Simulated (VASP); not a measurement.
# Mo2Se3S (P4mm) in VASP: single point with PBE

Aim: the single point of Mo2Se3S with PBE.

All numbers are computed with VASP 6.6.1; they aren't measurements. Logs are shortened: lines on timing, memory, paths and dates and some standing lists are left out, and cuts for length are marked.

## (1) The cell of the first run

The structure is tetragonal, space group P4mm (No. 99). Conventional cell: a = 4.690 Å, b = 4.690 Å, c = 7.117 Å, α = 90.00°, β = 90.00°, γ = 90.00°. Mo (site symmetry 2mm) has 2 Se at 2.49 Å and 4 Mo at 3.32 Å within 3.4 Å. Se (site symmetry 2mm) has 2 S at 2.48 Å and 4 Se at 3.32 Å within 3.4 Å. Se (site symmetry 4mm) has 1 S at 1.94 Å and 4 Mo at 2.49 Å within 2.6 Å. S (site symmetry 4mm) has 5 Se at 1.94 to 2.48 Å within 2.6 Å.

The cell was generated, and may not be a known phase.

## (2) Single point, PBE, collinear spin

The input, INCAR:

```
SYSTEM = Mo2Se3S
  PREC = Accurate
  ENCUT = 500
  EDIFF = 1E-6
  ISMEAR = 0
  SIGMA = 0.1
  LREAL = .FALSE.
  LASPH = .TRUE.
  NELM = 200
  ALGO = Normal
  ISIF = 2
  LWAVE = .FALSE.
  LCHARG = .TRUE.
  ISPIN = 2
  MAGMOM = -1 1 0 0 0 0
  LORBIT = 11
  LMAXMIX = 4
  GGA = PE
  LELF = .TRUE.
  LVHAR = .TRUE.
  NBANDS = 39
  GGA_COMPAT = .FALSE.
```

The input, KPOINTS:

```
regular mesh
0
G
  4 4 4
  0 0 0
```

The input, POSCAR:

```
Mo2Se3S
1.0
    4.6904250000      0.0000000000      0.0000000000
    0.0000000000      4.6904250000      0.0000000000
    0.0000000000      0.0000000000      7.1169800100
Mo Se S
2 3 1
Direct
    0.5000000000      0.0000000000      0.9859279900
    0.0000000000      0.5000000000      0.9859279900
    0.5000000000      0.0000000000      0.4885363900
    0.0000000000      0.5000000000      0.4885363900
    0.0000000000      0.0000000000      0.1025808400
    0.0000000000      0.0000000000      0.3745076800
```

Potentials or basis: VASP PAW PBE potentials, release 64 (Mo_sv, Se, S).

Launch:

```bash
cat potpaw_PBE.64/Mo_sv/POTCAR potpaw_PBE.64/Se/POTCAR potpaw_PBE.64/S/POTCAR > POTCAR
mpirun -np 1 vasp_std > vasp.out
```

OUTCAR:

```text
SYSTEM = Mo2Se3S
   PREC = Accurate
   ENCUT = 500
   EDIFF = 1E-6
   ISMEAR = 0
   LREAL = .FALSE.
   LASPH = .TRUE.
   NELM = 200
   ISIF = 2
   ISPIN = 2
   LORBIT = 11
   GGA = PE

 ion  position               nearest neighbor table
   1  0.500  0.000  0.986-   5 2.49   5 2.49   2 3.32   2 3.32   2 3.32   2 3.32
   2  0.000  0.500  0.986-   5 2.49   5 2.49   1 3.32   1 3.32   1 3.32   1 3.32
   3  0.500  0.000  0.489-   6 2.48   6 2.48
   4  0.000  0.500  0.489-   6 2.48   6 2.48
   5  0.000  0.000  0.103-   6 1.94   2 2.49   1 2.49   2 2.49   1 2.49
   6  0.000  0.000  0.375-   5 1.94   4 2.48   3 2.48   4 2.48   3 2.48

  LATTYP: Found a simple tetragonal cell.
 ALAT       =     4.6904250000
 C/A-ratio  =     1.5173422472

  Lattice vectors:

 A1 = (   4.6904250000,   0.0000000000,   0.0000000000)
 A2 = (   0.0000000000,   4.6904250000,   0.0000000000)
 A3 = (   0.0000000000,   0.0000000000,   7.1169800100)

Analysis of symmetry for initial positions (statically):
=====================================================================
 Subroutine PRICEL returns:
 Original cell was already a primitive cell.

 Routine SETGRP: Setting up the symmetry group for a
 simple tetragonal supercell.

 Subroutine GETGRP returns: Found  8 space group operations
 (whereof  8 operations were pure point group operations)
 out of a pool of 16 trial point group operations.

The static configuration has the point symmetry C_4v.

Analysis of symmetry for dynamics (positions and initial velocities):
=====================================================================
 Subroutine PRICEL returns:
 Original cell was already a primitive cell.

 Routine SETGRP: Setting up the symmetry group for a
 simple tetragonal supercell.

 Subroutine GETGRP returns: Found  8 space group operations
 (whereof  8 operations were pure point group operations)
 out of a pool of 16 trial point group operations.

The dynamic configuration has the point symmetry C_4v.

Analysis of structural, dynamic, and magnetic symmetry:
=====================================================================
 Subroutine PRICEL returns:
 Original cell was already a primitive cell.

 Routine SETGRP: Setting up the symmetry group for a
 simple tetragonal supercell.

 Subroutine GETGRP returns: Found  8 space group operations
 (whereof  8 operations were pure point group operations)
 out of a pool of 16 trial point group operations.
[... 135 lines left out ...]
  energy-cutoff  :      500.00
  volume of cell :      156.57
 maximum number of plane-waves:      3993
 NGX is ok and might be reduce to    36
   NGX = 17   NGY = 17   NGZ = 25

 number of electron      51.9999995 magnetization      -0.0000000

 number of electron      51.9999995 magnetization       0.0000000

 Free energy of the ion-electron system (eV)
  ---------------------------------------------------
  ext. energy  EPLUGINS =         0.00000000
  ---------------------------------------------------
  free energy    TOTEN  =       -26.99919138 eV

  energy without entropy =      -26.95073588  energy(sigma->0) =      -26.97496363

 E-fermi :   4.3384     XC(G=0):  -9.2840

 val. band max:        4.3378666133   @ k =   0.2500   0.2500   0.5000
 cond. band min:       4.3420170661   @ k =   0.5000   0.0000   0.5000
 fundamental gap:      0.0041504528
 Fermi energy:         4.3383714413

 spin component 1

 k-point     1 :       0.0000    0.0000    0.0000
  band No.  band energies     occupation
      1     -57.2722      1.00000
      2     -55.6359      1.00000
      3     -31.5491      1.00000
      4     -31.5130      1.00000
      5     -31.3615      1.00000
      6     -29.9190      1.00000
[... 727 lines left out ...]
     37       8.7825      0.00000
     38      10.4498      0.00000
 Fermi energy:         4.3383714413

 spin component 2

 k-point     1 :       0.0000    0.0000    0.0000
  band No.  band energies     occupation
      1     -57.2722      1.00000
      2     -55.6359      1.00000
      3     -31.5491      1.00000
      4     -31.5130      1.00000
      5     -31.3615      1.00000
      6     -29.9190      1.00000
[... 727 lines left out ...]
     37       8.7825      0.00000
     38      10.4498      0.00000
 [bands above 38 left out]

------------------------ aborting loop because EDIFF is reached ----------------------------------------

  FORCE on cell =-STRESS in cart. coord.  units (eV):
  Direction    XX          YY          ZZ          XY          YZ          ZX
  --------------------------------------------------------------------------------------
  -------------------------------------------------------------------------------------
  Total        2.2778448      2.2778448      9.5027337      0.0000000      0.0000000      0.0000000
  in kB       23.3085136     23.3085136     97.2386680      0.0000000      0.0000000      0.0000000
  external PRESSURE =      47.9518984 kB  Pullay stress =       0.0000000 kB

 VOLUME and BASIS-vectors are now :
 -----------------------------------------------------------------------------
  energy-cutoff  :      500.00
  volume of cell :      156.57
      direct lattice vectors                 reciprocal lattice vectors
     4.690425000  0.000000000  0.000000000     0.213200296  0.000000000  0.000000000
     0.000000000  4.690425000  0.000000000     0.000000000  0.213200296  0.000000000
     0.000000000  0.000000000  7.116980010     0.000000000  0.000000000  0.140509036

 POSITION                                       TOTAL-FORCE (eV/Angst)
 -----------------------------------------------------------------------------------
      2.34521      0.00000      7.01683         0.000000     -0.000000     -0.976647
      0.00000      2.34521      7.01683        -0.000000     -0.000000     -0.976647
      2.34521      0.00000      3.47690        -0.000000     -0.000000      0.002906
      0.00000      2.34521      3.47690        -0.000000     -0.000000      0.002906
      0.00000      0.00000      0.73007        -0.000000      0.000000     -7.105061
      0.00000      0.00000      2.66536        -0.000000     -0.000000      9.052542
 -----------------------------------------------------------------------------------
    total drift:                                0.000000      0.000000     -0.000457

  FREE ENERGIE OF THE ION-ELECTRON SYSTEM (eV)
  ---------------------------------------------------
  free  energy   TOTEN  =       -26.9991913808 eV

  energy  without entropy=      -26.9507358774  energy(sigma->0) =      -26.97496363

 total charge

# of ion       s       p       d       tot
------------------------------------------
    1        2.225   6.051   3.924  12.200
    2        2.225   6.051   3.924  12.200
    3        1.529   2.109   0.041   3.679
    4        1.529   2.109   0.041   3.679
    5        1.438   2.491   0.232   4.160
    6        1.410   2.276   0.000   3.686
--------------------------------------------------
tot         10.355  21.087   8.163  39.605

 magnetization (x)

# of ion       s       p       d       tot
------------------------------------------
    1       -0.063  -0.019  -2.472  -2.553
    2        0.063   0.019   2.472   2.553
    3       -0.003   0.014  -0.001   0.009
    4        0.003  -0.014   0.001  -0.009
    5        0.000   0.000   0.000   0.000
    6        0.000   0.000   0.000   0.000
--------------------------------------------------
tot          0.000   0.000   0.000   0.000
```

OSZICAR:

```text
N       E                     dE             d eps       ncg     rms          rms(c)
DAV:   1     0.387049891115E+03    0.38705E+03   -0.26745E+04  3136   0.116E+03
DAV:   2    -0.618528622993E+01   -0.39324E+03   -0.37803E+03  3442   0.296E+02
DAV:   3    -0.274039473685E+02   -0.21219E+02   -0.20489E+02  3489   0.605E+01
DAV:   4    -0.278131608937E+02   -0.40921E+00   -0.40769E+00  3248   0.853E+00
DAV:   5    -0.278201344799E+02   -0.69736E-02   -0.69716E-02  3438   0.110E+00    0.250E+01
DAV:   6    -0.311024257543E+02   -0.32823E+01   -0.27909E+01  3148   0.161E+01    0.158E+01
DAV:   7    -0.269417959724E+02    0.41606E+01   -0.35935E+01  3148   0.147E+01    0.125E+01
DAV:   8    -0.265979260883E+02    0.34387E+00   -0.28273E+00  3067   0.448E+00    0.351E+00
DAV:   9    -0.268167772207E+02   -0.21885E+00   -0.54907E-01  3084   0.237E+00    0.225E+00
DAV:  10    -0.269419056935E+02   -0.12513E+00   -0.20520E-01  3373   0.133E+00    0.137E+00
DAV:  11    -0.269967185000E+02   -0.54813E-01   -0.15249E-01  3291   0.136E+00    0.684E-01
DAV:  12    -0.269980063243E+02   -0.12878E-02   -0.16622E-02  3327   0.530E-01    0.317E-01
DAV:  13    -0.269991025903E+02   -0.10963E-02   -0.39310E-03  3309   0.250E-01    0.150E-01
DAV:  14    -0.269991208389E+02   -0.18249E-04   -0.20551E-04  3148   0.677E-02    0.882E-02
DAV:  15    -0.269991678354E+02   -0.46997E-04   -0.50929E-04  3276   0.787E-02    0.486E-02
DAV:  16    -0.269991867813E+02   -0.18946E-04   -0.33341E-05  3130   0.227E-02    0.178E-02
DAV:  17    -0.269991904649E+02   -0.36836E-05   -0.16677E-05  3303   0.130E-02    0.663E-03
DAV:  18    -0.269991913808E+02   -0.91589E-06   -0.19407E-06  2402   0.529E-03
   1 F= -.26999191E+02 E0= -.26974964E+02  d E =-.484555E-01  mag=     0.0000
```

stdout:

```text
POSCAR found type information on POSCAR MoSeS
 POSCAR found :  3 types and       6 ions
 scaLAPACK will be used
 LDA part: xc-table for (Slater+PW92), standard interpolation
 POSCAR, INCAR and KPOINTS ok, starting setup
 FFT: planning ... GRIDC
 FFT: planning ... GRID_SOFT
 FFT: planning ... GRID
 WAVECAR not read
 entering main loop
```

It took 3 min on 1 thread of Intel Xeon Platinum 8375C at 2.90GHz (Ice Lake), shared host; peak memory 0.38 GiB.

Results:

| Property | Result |
| --- | --- |
| Free energy | -26.9992 eV |
| Pressure | 4.8 GPa |
| Largest force | 9.053 eV/Å |
| Band gap on the k mesh | zero (filled and empty bands overlap) |
| Net moment | 0.00 μB per cell |
| Site moments | Mo -2.55, +2.55; Se +0.01, -0.01, +0.00; S +0.00 μB |
| Valence electrons inside the program's atomic spheres | Mo 12.20; Se 3.68, 4.16 (each value once); S 3.69 |

Forces on the atoms (eV/Å):
```
Mo   0.000  0.000 -0.977
Mo   0.000  0.000 -0.977
Se   0.000  0.000  0.003
Se   0.000  0.000  0.003
Se   0.000  0.000 -7.105
S    0.000  0.000  9.053
```

Stress tensor (GPa, compression positive):
```
2.33 0.00 0.00
0.00 2.33 0.00
0.00 0.00 9.72
```

Caveat: the stress differs along the axes, from 2 to 10 GPa; forces of over 1 eV/Å act on the atoms, so gaps and moduli don't describe the material at rest.
